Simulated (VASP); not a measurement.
Energy against volume of EuO (rock salt). All values below come from SCAN meta-GGA, VASP's PBE PAW potentials (set 64) (plane waves; VASP). Run with 520 eV cut-off, 9×9×9 Γ-centred mesh, Gaussian smearing of 0.050 eV, potentials Eu_2 O.

The 4f electrons are frozen in the core of the lanthanide potential, so 4f levels, which can set the real gap, and their magnetism are missing.

| V (Å³/atom) | E (eV/atom) |
|---|---|
| 13.909 | -27.71799 |
| 14.353 | -27.73720 |
| 14.797 | -27.74403 |
| 15.241 | -27.74068 |

Task: Fit these four points and predict the energy of the run at 15.685 Å³/atom.

Result: A cubic in V^(−2/3), the third-order Birch-Murnaghan form, passes through the four points with V0 = 14.86 Å³/atom and B0 = 119 GPa, and gives -27.7290 eV/atom there. The run gave -27.7286 eV/atom, +0.4 meV/atom from the fit; all five points give B0 = 121 GPa.

The compound is EuO in the rock salt structure. It was relaxed first, which changed the volume by -12 %.
